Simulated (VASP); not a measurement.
Here is the system:

```xyz
2
Lattice="0.0000 2.3147 2.3573 2.3374 0.0000 2.3573 2.3374 2.3147 0.0000" Properties=species:S:1:pos:R:3 pbc="T T T"
Zr     0.0000     0.0000     0.0000
N      2.3661     2.3147     2.3573
```

The numbers are results of PBE GGA, VASP's PBE PAW potentials (set 64) (plane waves; VASP), not measurements. Numerical set-up: 520 eV cut-off, 12×12×12 Γ-centred mesh, first-order Methfessel-Paxton smearing of 0.10 eV, potentials Zr_sv N.

Q: Estimate the energy per atom (σ→0), pressure, band gap (on the k-mesh) with the smallest direct gap where there is one.

A: 
The band gap (on the k-mesh) is none (metal, semimetal or under 0.01 eV) and the energy per atom (σ→0) is -10.163 eV/atom. The pressure is -10.95 GPa.

The absolute energy has meaning only against runs of the same code, potentials and settings.

The compound is ZrN in the rock salt structure. The cell was not relaxed at this level, atoms are displaced from their ideal sites. The electron count is odd and the run is not spin-polarised, which forces a metal.
